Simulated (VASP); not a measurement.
A convergence study with VASP on HfN (rock salt): one setting is varied, all else stays as given below, so the limit is that of these other settings. The cell's lengths are 1 % over those of the tabulated start and one atom is moved, so it is off equilibrium.

```xyz
2
Lattice="0.0000 2.2826 2.2826 2.2826 0.0000 2.2826 2.2826 2.2826 0.0000" Properties=species:S:1:pos:R:3 pbc="T T T"
Hf     0.0000     0.0000     0.0000
N      2.3432     2.2826     2.2826
```

Calculation: PBEsol GGA, VASP's PBE PAW potentials (set 64) (plane waves; VASP). The tightest run used: 1000 eV cut-off, 15×15×15 Γ-centred mesh, first-order Methfessel-Paxton smearing of 0.10 eV, potentials Hf_pv N.

The settings run are ENCUT = 250; ENCUT = 300; ENCUT = 350; ENCUT = 400; ENCUT = 450; ENCUT = 500; ENCUT = 550; ENCUT = 600; ENCUT = 650; ENCUT = 700; ENCUT = 750; ENCUT = 800; ENCUT = 850; ENCUT = 1000. From which on does the energy per atom stay within 0.001 eV/atom of the tightest run?

From ENCUT = 750 on: it is off by 0.0006 there and by no more than 0.001 in any finer run, while ENCUT = 700 is off by 0.0011.
```tsv
setting	E (eV/atom)	pressure (GPa)	largest force (eV/Å)	plane waves	difference judged (eV/atom)
ENCUT = 250	-11.4842	-49.19	0.603	222	0.0166
ENCUT = 300	-11.4626	-30.82	0.598	295	0.0050
ENCUT = 350	-11.4525	-21.08	0.609	364	0.0151
ENCUT = 400	-11.4643	-15.63	0.616	445	0.0033
ENCUT = 450	-11.4647	-13.32	0.616	533	0.0030
ENCUT = 500	-11.4635	-12.65	0.616	620	0.0042
ENCUT = 550	-11.4634	-12.61	0.615	725	0.0042
ENCUT = 600	-11.4644	-12.71	0.616	821	0.0032
ENCUT = 650	-11.4656	-12.74	0.616	914	0.0021
ENCUT = 700	-11.4665	-12.71	0.617	1018	0.0011
ENCUT = 750	-11.4671	-12.61	0.617	1125	0.0006
ENCUT = 800	-11.4674	-12.55	0.617	1243	0.0002
ENCUT = 850	-11.4675	-12.49	0.617	1363	0.0001
ENCUT = 1000	-11.4676	-12.45	0.617	1735	0.0000
```

The compound is HfN in the rock salt structure. The cell was not relaxed at this level, atoms are displaced from their ideal sites. The electron count is odd and the run is not spin-polarised, which forces a metal.
